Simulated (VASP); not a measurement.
OSZICAR of a VASP run on Pd:

OSZICAR:
```
       N       E                     dE             d eps       ncg     rms          rms(c)
DAV:   1     0.543235004738E+03    0.54324E+03   -0.39118E+04 12352   0.133E+03
DAV:   2    -0.300413330868E+02   -0.57328E+03   -0.54731E+03 13142   0.332E+02
DAV:   3    -0.488798929928E+02   -0.18839E+02   -0.17800E+02 13350   0.618E+01
DAV:   4    -0.491206260355E+02   -0.24073E+00   -0.24001E+00 12846   0.693E+00
DAV:   5    -0.491243023867E+02   -0.36764E-02   -0.36761E-02 13094   0.895E-01    0.236E+01
DAV:   6    -0.467398500684E+02    0.23845E+01   -0.79815E+00 12564   0.156E+01    0.118E+01
DAV:   7    -0.602993336768E+02   -0.13559E+02   -0.39144E+01 18230   0.551E+01    0.274E+01
DAV:   8    -0.473654805714E+02    0.12934E+02   -0.27431E+01 16478   0.315E+01    0.978E+00
DAV:   9    -0.473084638708E+02    0.57017E-01   -0.76646E+00 13682   0.189E+01    0.944E+00
DAV:  10    -0.469886854452E+02    0.31978E+00   -0.54711E+00 13356   0.121E+01    0.650E+00
DAV:  11    -0.466575679909E+02    0.33112E+00   -0.45869E-01 13104   0.547E+00    0.344E+00
DAV:  12    -0.466300459160E+02    0.27522E-01   -0.52897E-01 13370   0.335E+00    0.281E+00
DAV:  13    -0.466089295565E+02    0.21116E-01   -0.52878E-01 13492   0.349E+00    0.201E+00
DAV:  14    -0.466047071223E+02    0.42224E-02   -0.80769E-03 12736   0.536E-01    0.189E+00
DAV:  15    -0.465988416791E+02    0.58654E-02   -0.40226E-03 13412   0.339E-01    0.165E+00
DAV:  16    -0.465876254344E+02    0.11216E-01   -0.13324E-02 14048   0.574E-01    0.929E-01
DAV:  17    -0.465838839405E+02    0.37415E-02   -0.66174E-03 13072   0.359E-01    0.413E-01
DAV:  18    -0.465835173978E+02    0.36654E-03   -0.49033E-04 13200   0.101E-01    0.302E-01
DAV:  19    -0.465831903225E+02    0.32708E-03   -0.43385E-04 10568   0.102E-01    0.161E-01
DAV:  20    -0.465830745285E+02    0.11579E-03   -0.40064E-04  7718   0.874E-02    0.264E-02
DAV:  21    -0.465830787486E+02   -0.42201E-05   -0.77563E-05  7832   0.403E-02
   1 F= -.46583079E+02 E0= -.46580212E+02  d E =-.860154E-02
```

Which electronic solver shows in the log?

It is blocked Davidson (ALGO = Normal, or the opening steps of other solvers). The INCAR had ALGO = Normal.

Can the final energy be trusted as converged?

Self-consistency was reached. It stopped with EDIFF = 1E-5, NELM = 100 (PBE GGA, plane waves, VASP's PBE PAW potentials (set 64)).

The cell holds nine Pd atoms: fcc Pd with its (111) planes slid along <112> at one fault and the atoms left unrelaxed, so the energy is not that of perfect fcc Pd.
